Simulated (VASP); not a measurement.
# ScInTeSe (R3m) in VASP: density of states with PBE

Aim: the density of states of ScInTeSe with PBE.

All numbers are computed with VASP 6.6.1; they aren't measurements. Logs are shortened: lines on timing, memory, paths and dates and some standing lists are left out, and cuts for length are marked.

### 1 The crystal as given

Symmetry: R3m, No. 160, trigonal system. The conventional cell has a = 4.088 Å, b = 4.088 Å, c = 23.633 Å, α = 90.00°, β = 90.00°, γ = 120.00°. Sc (site symmetry 3m) has 3 Se at 2.76 Å and 3 Te at 2.95 Å as nearest neighbours. In (site symmetry 3m) is surrounded by 3 Se at 3.31 Å and 3 Te at 3.34 Å. Te (site symmetry 3m) is surrounded by 3 Sc at 2.95 Å and 3 In at 3.34 Å. Se (site symmetry 3m) is surrounded by 3 Sc at 2.76 Å.

The cell was built by a generator and needn't be a form met in nature.

### 2 Density of states, PBE

POSCAR reads:

```
ScInTeSe
1.0
    2.0440900000      1.1801560000      7.8775700000
   -2.0440900000      1.1801560000      7.8775700000
    0.0000000000     -2.3603120000      7.8775700000
Sc In Te Se
1 1 1 1
Direct
    0.0027950000      0.0027950000      0.0027950000
    0.4944790000      0.4944790000      0.4944790000
    0.2610950000      0.2610950000      0.2610950000
    0.7296350000      0.7296350000      0.7296350000
```

INCAR.step1 reads:

```
PREC = Accurate
ENCUT = 520
EDIFF = 1E-7
ISMEAR = 0
SIGMA = 0.1
LREAL = False
LASPH = True
NELM = 100
ALGO = Normal
ISIF = 2
LWAVE = False
LCHARG = True
LMAXMIX = 4
GGA = PE
KPAR = 4
```

KPOINTS.step1 reads:

```
Automatic mesh
0
Gamma
  10 10 10
```

INCAR.step2 reads:

```
PREC = Accurate
ENCUT = 520
EDIFF = 1E-7
ISMEAR = -5
SIGMA = 0.1
LREAL = False
LASPH = True
NELM = 100
ALGO = Normal
ISIF = 2
LWAVE = False
LCHARG = False
LMAXMIX = 4
GGA = PE
LORBIT = 11
KPAR = 4
NEDOS = 1001
ICHARG = 11
```

KPOINTS.step2 reads:

```
Automatic mesh
0
Gamma
  15 15 15
```

Potentials or basis: VASP PAW PBE potentials, release 64 (Sc_sv, In_d, Te, Se).

Started as:

```bash
> cat potpaw_PBE.64/Sc_sv/POTCAR potpaw_PBE.64/In_d/POTCAR potpaw_PBE.64/Te/POTCAR potpaw_PBE.64/Se/POTCAR > POTCAR
> cp INCAR.step1 INCAR
> cp KPOINTS.step1 KPOINTS
> mpirun -np 4 vasp_std > vasp.out
> cp INCAR.step2 INCAR
> cp KPOINTS.step2 KPOINTS
> mpirun -np 4 vasp_std > vasp.out
```

OUTCAR:

```text
PREC = Accurate
   ENCUT = 520
   EDIFF = 1E-7
   ISMEAR = -5
   LREAL = False
   LASPH = True
   NELM = 100
   ISIF = 2
   GGA = PE
   LORBIT = 11
   ICHARG = 11

 ion  position               nearest neighbor table
   1  0.003  0.003  0.003-   4 2.76   4 2.76   4 2.76   3 2.95   3 2.95   3 2.95
   2  0.494  0.494  0.494-   4 3.31   4 3.31   4 3.31   3 3.34   3 3.34   3 3.34
   3  0.261  0.261  0.261-   1 2.95   1 2.95   1 2.95   2 3.34   2 3.34   2 3.34
   4  0.730  0.730  0.730-   1 2.76   1 2.76   1 2.76   2 3.31   2 3.31   2 3.31

  LATTYP: Found a trigonal (rhomboedric) cell.
 ALAT       =     8.2235747225
 COS(alpha) =     0.8764312129

  Lattice vectors:

 A1 = (   2.0440900000,   1.1801560000,   7.8775700000)
 A2 = (  -2.0440900000,   1.1801560000,   7.8775700000)
 A3 = (   0.0000000000,  -2.3603120000,   7.8775700000)

Analysis of symmetry for initial positions (statically):
=====================================================================
 Subroutine PRICEL returns:
 Original cell was already a primitive cell.

 Routine SETGRP: Setting up the symmetry group for a
 trigonal (rhombohedral) supercell.

 Subroutine GETGRP returns: Found  6 space group operations
 (whereof  6 operations were pure point group operations)
 out of a pool of 12 trial point group operations.

The static configuration has the point symmetry C_3v.

Analysis of symmetry for dynamics (positions and initial velocities):
=====================================================================
 Subroutine PRICEL returns:
 Original cell was already a primitive cell.

 Routine SETGRP: Setting up the symmetry group for a
 trigonal (rhombohedral) supercell.

 Subroutine GETGRP returns: Found  6 space group operations
 (whereof  6 operations were pure point group operations)
 out of a pool of 12 trial point group operations.

The dynamic configuration has the point symmetry C_3v.

 Subroutine INISYM returns: Found  6 space group operations
 (whereof  6 operations are pure point group operations),
 and found     1 'primitive' translations

----------------------------------------------------------------------------------------

                                     Primitive cell

  volume of cell :     114.0205

  direct lattice vectors                    reciprocal lattice vectors
     2.044090000  1.180156000  7.877570000     0.244607625  0.141224268  0.042314233
    -2.044090000  1.180156000  7.877570000    -0.244607625  0.141224268  0.042314233
     0.000000000 -2.360312000  7.877570000     0.000000000 -0.282448535  0.042314233

  length of vectors
     8.223574723  8.223574723  8.223574761     0.285600557  0.285600557  0.285600541

  position of ions in fractional coordinates (direct lattice)
     0.002795000  0.002795000  0.002795000
     0.494479000  0.494479000  0.494479000
     0.261095000  0.261095000  0.261095000
     0.729635000  0.729635000  0.729635000

  ion indices of the primitive-cell ions
   primitive index   ion index
                 1           1
                 2           2
                 3           3
                 4           4

----------------------------------------------------------------------------------------

 KPOINTS: Automatic mesh

Automatic generation of k-mesh.
 Grid dimensions read from file:
 generate k-points for:   15   15   15

 Generating k-lattice:

  Cartesian coordinates                     Fractional coordinates (reciprocal lattice)
     0.016307175  0.009414951  0.002820949     0.066666667 -0.000000000 -0.000000000
    -0.016307175  0.009414951  0.002820949    -0.000000000  0.066666667 -0.000000000
     0.000000000 -0.018829902  0.002820949    -0.000000000 -0.000000000  0.066666667

  Length of vectors
     0.019040037  0.019040037  0.019040036

  Shift w.r.t. Gamma in fractional coordinates (k-lattice)
     0.000000000  0.000000000  0.000000000

 TETIRR: Found   1695 inequivalent tetrahedra from    20250

 Subroutine IBZKPT returns following result:
 ===========================================

 Found    344 irreducible k-points:

 Following reciprocal coordinates:
            Coordinates               Weight
  0.000000  0.000000  0.000000      1.000000
  0.066667 -0.000000  0.000000      6.000000
  0.133333  0.000000 -0.000000      6.000000
  0.200000  0.000000 -0.000000      6.000000
  0.266667  0.000000 -0.000000      6.000000
  0.333333 -0.000000 -0.000000      6.000000
[... 16 lines left out ...]
  0.133333  0.133333 -0.000000      6.000000
  0.200000  0.133333 -0.000000     12.000000
 [... further k-points ...]
   k-points           NKPTS =    344   k-points in BZ     NKDIM =    344   number of bands    NBANDS=     22
   number of dos      NEDOS =   1001   number of ions     NIONS =      4
   total plane-waves  NPLWV = 262144
   dimension x,y,z NGX =    64 NGY =   64 NGZ =   64
   dimension x,y,z NGXF=   128 NGYF=  128 NGZF=  128
   ions per type =               1   1   1   1
   NGX,Y,Z   is equivalent  to a cutoff of  12.94, 12.94, 12.94 a.u.
   NGXF,Y,Z  is equivalent  to a cutoff of  25.88, 25.88, 25.88 a.u.
 SYSTEM =  unknown system
   PREC   = accura    normal or accurate (medium, high low for compatibility)
   ISTART =      0    job   : 0-new  1-cont  2-samecut
   ICHARG =     11    charge: 1-file 2-atom 10-const
   ISPIN  =      1    spin polarized calculation?
   LNONCOLLINEAR =      F non collinear calculations
   LSORBIT =      F    spin-orbit coupling
   LASPH  =      T    aspherical Exc in radial PAW
   ENCUT  =  520.0 eV  38.22 Ry    6.18 a.u.  15.29 15.29 15.29*2*pi/ulx,y,z
   NELM   =    100;   NELMIN=  2; NELMDL=  0     # of ELM steps
   EDIFF  = 0.1E-06   stopping-criterion for ELM
   LREAL  =      F    real-space projection
   EDIFFG = 0.1E-05   stopping-criterion for IOM
   NSW    =      0    number of steps for IOM
   IBRION =     -1    ionic relax: 0-MD 1-quasi-New 2-CG
   NFREE  =      0    steps in history (QN), initial steepest desc. (CG)
   ISIF   =      2    stress and relaxation
   ISYM   =      2    0-nonsym 1-usesym 2-fastsym
   POTIM  = 0.5000    time-step for ionic-motion
   TEBEG  =    0.0;   TEEND  =   0.0 temperature during run
   PSTRESS=    0.0 pullay stress
   NELECT =      36.0000    total number of electrons
   NUPDOWN=      -1.0000    fix difference up-down
   EMIN   =  10.00;   EMAX   =-10.00  energy-range for DOS
   EFERMI =   0.00;   METHOD = LEGACY
   ISMEAR =    -5;   SIGMA  =   0.10  broadening in eV -4-tet -1-fermi 0-gaus
   EFERMI_NEDOS =   21; number of points for ismear=-14 and -15
   IALGO  =     38    algorithm
   IMIX   =      4    mixing-type and parameters
     AMIX     =   0.40;   BMIX     =  1.00
     AMIX_MAG =   1.60;   BMIX_MAG =  1.00
  volume/ion in A,a.u.               =      28.51       192.36
  Fermi-wavevector in a.u.,A,eV,Ry     =   1.114760  2.106591 16.907820  1.242690
  Thomas-Fermi vector in A             =   2.251358
   LORBIT       =     11    0 simple, 1 ext, 2 COOP (PROOUT), +10 PAW based schemes
   GGA     = PE    functional components
   LHFCALC =     F    Hartree Fock is set to
   AEXX    =    0.0000 exact exchange contribution
   IVDW    =     0    specifies the selected vdW correction
   LEPSILON=     F    determine dielectric tensor
   LRPA    =     F    only Hartree local field effects (RPA)
 non-spin polarized calculation
 Fermi weights with tetrahedron method with Bloechl corrections
  energy-cutoff  :      520.00
  volume of cell :      114.02
 maximum number of plane-waves:      3095
 NGX is ok and might be reduce to    64

 number of electron      36.0000000 magnetization

 Free energy of the ion-electron system (eV)
  ---------------------------------------------------
  ext. energy  EPLUGINS =         0.00000000
  ---------------------------------------------------
  free energy    TOTEN  =       -19.49435536 eV

  energy without entropy =      -19.49435536  energy(sigma->0) =      -19.49435536

 E-fermi :   5.6025     XC(G=0):  -9.3276

 val. band max:        5.6074592867   @ k =   0.4667   0.4667   0.4667
 cond. band min:       5.6016899217   @ k =  -0.4000  -0.4000   0.1333
 fundamental gap:     -0.0057693650
 Fermi energy:         5.6024561146

 k-point     1 :       0.0000    0.0000    0.0000
  band No.  band energies     occupation
      1     -45.3539      2.00000
      2     -23.9693      2.00000
      3     -23.9470      2.00000
      4     -23.9470      2.00000
      5      -9.5057      2.00000
      6      -9.5057      2.00000
[... 14 lines left out ...]
     21       6.5007      0.00000
     22       7.9741      0.00000

 k-point     2 :       0.0667   -0.0000    0.0000
  band No.  band energies     occupation
      1     -45.3538      2.00000
      2     -23.9689      2.00000
      3     -23.9487      2.00000
      4     -23.9474      2.00000
      5      -9.5064      2.00000
      6      -9.5035      2.00000
[... 14 lines left out ...]
     21       6.6149      0.00000
     22       7.4395      0.00000

 k-point     3 :       0.1333    0.0000   -0.0000
  band No.  band energies     occupation
      1     -45.3535      2.00000
      2     -23.9679      2.00000
      3     -23.9533      2.00000
      4     -23.9484      2.00000
      5      -9.5088      2.00000
      6      -9.4971      2.00000
[... 14 lines left out ...]
     21       6.6740      0.00000
     22       7.1505      0.00000
[... 476 lines left out ...]
 k-point    23 :       0.1333    0.1333   -0.0000
  band No.  band energies     occupation
      1     -45.3535      2.00000
      2     -23.9679      2.00000
      3     -23.9533      2.00000
      4     -23.9484      2.00000
      5      -9.5088      2.00000
      6      -9.4971      2.00000
[... 14 lines left out ...]
     21       6.7370      0.00000
     22       7.1058      0.00000

 k-point    24 :       0.2000    0.1333   -0.0000
  band No.  band energies     occupation
      1     -45.3533      2.00000
      2     -23.9670      2.00000
      3     -23.9574      2.00000
      4     -23.9496      2.00000
      5      -9.5104      2.00000
      6      -9.4927      2.00000
[... 14 lines left out ...]
     21       6.6984      0.00000
     22       7.0342      0.00000

 [... further k-points ...]

------------------------ aborting loop because EDIFF is reached ----------------------------------------

  FORCE on cell =-STRESS in cart. coord.  units (eV):
  Direction    XX          YY          ZZ          XY          YZ          ZX
  --------------------------------------------------------------------------------------
  -------------------------------------------------------------------------------------
  Total        0.0219397      0.0219397      0.0071011     -0.0000000     -0.0000000      0.0000000
  in kB        0.3082887      0.3082888      0.0997824     -0.0000000     -0.0000000      0.0000000
  external PRESSURE =       0.2387866 kB  Pullay stress =       0.0000000 kB

 VOLUME and BASIS-vectors are now :
 -----------------------------------------------------------------------------
  energy-cutoff  :      520.00
  volume of cell :      114.02
      direct lattice vectors                 reciprocal lattice vectors
     2.044090000  1.180156000  7.877570000     0.244607625  0.141224268  0.042314233
    -2.044090000  1.180156000  7.877570000    -0.244607625  0.141224268  0.042314233
     0.000000000 -2.360312000  7.877570000     0.000000000 -0.282448535  0.042314233

 POSITION                                       TOTAL-FORCE (eV/Angst)
 -----------------------------------------------------------------------------------
      0.00000      0.00000      0.06605         0.000000     -0.000000      0.002249
      0.00000      0.00000     11.68588         0.000000     -0.000000     -0.004103
      0.00000      0.00000      6.17038         0.000000      0.000000      0.000521
      0.00000      0.00000     17.24325         0.000000      0.000000      0.001332
 -----------------------------------------------------------------------------------
    total drift:                               -0.000000      0.000000     -0.000293

  FREE ENERGIE OF THE ION-ELECTRON SYSTEM (eV)
  ---------------------------------------------------
  free  energy   TOTEN  =       -19.4943553615 eV

  energy  without entropy=      -19.4943553615  energy(sigma->0) =      -19.49435536

 total charge

# of ion       s       p       d       tot
------------------------------------------
    1        2.176   6.125   0.973   9.274
    2        1.159   0.228   9.852  11.239
    3        1.358   2.075   0.021   3.454
    4        1.452   2.400   0.016   3.869
--------------------------------------------------
tot          6.145  10.828  10.863  27.835
```

It took 17 min on 4 MPI ranks of Intel Xeon Platinum 8559C (Emerald Rapids), shared host; peak memory 1.4 GiB.

Results:

* Valence electrons inside the program's atomic spheres: Sc 9.27; In 11.24; Te 3.45; Se 3.87

States per cell in windows of 1 eV (zero at the Fermi level; states under -8 eV left out):
```tsv
from (eV)	total	Sc1_d	Se4_p	Te3_p	In2_s	In2_p	Sc1_s
-8.0	0.00	0.00	0.00	0.00	0.00	0.00	0.00
-7.0	0.89	0.01	0.06	0.05	0.27	0.00	0.01
-6.0	1.23	0.02	0.12	0.09	0.34	0.01	0.01
-5.0	2.72	0.09	0.53	0.33	0.04	0.07	0.09
-4.0	4.38	0.38	1.18	0.43	0.10	0.08	0.04
-3.0	2.97	0.25	0.31	0.74	0.18	0.04	0.01
-2.0	1.81	0.20	0.20	0.41	0.21	0.02	0.00
-1.0	0.14	0.01	0.03	0.03	0.02	0.00	0.00
0.0	4.23	2.17	0.09	0.08	0.02	0.25	0.03
1.0	4.28	2.78	0.08	0.07	0.02	0.20	0.03
2.0	0.04	0.02	0.00	0.00	0.00	0.00	0.00
3.0	0.00	0.00	0.00	0.00	0.00	0.00	0.00
4.0	0.00	0.00	0.00	0.00	0.00	0.00	0.00
```

Caveat: tetrahedron occupations give inexact forces and stress in metals.
